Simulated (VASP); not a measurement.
Input:

```
InP
1.0
    0.00000     2.97797     2.97797
    2.97797     0.00000     2.97797
    2.97797     2.97797     0.00000
In P
1 1
Cartesian
  0.00000   0.00000  -0.02500
  1.48899   1.48899   1.48899
```

Level of theory: PBE GGA, VASP's PBE PAW potentials (set 64) (plane waves; VASP). Run with 480 eV cut-off, 8×8×8 Γ-centred mesh, Gaussian smearing of 0.050 eV, potentials In_d P.

Unless said otherwise, spin-orbit coupling is left out, though it shifts the bands of the heavy elements here.

Problem. What does the run give for the energy per atom (σ→0), largest force, band gap (on the k-mesh) with the smallest direct gap where there is one?

Solution. 
| Property | Value |
|---|---|
| band gap (on the k-mesh) | 0.40 eV |
| smallest direct gap (on the k-mesh) | 0.40 eV |
| energy per atom (σ→0) | -4.202 eV/atom |
| largest force | 0.180 eV/Å |

The absolute energy has meaning only against runs of the same code, potentials and settings.

The compound is InP in the zinc blende structure. This cell was strained or had an atom moved on purpose.
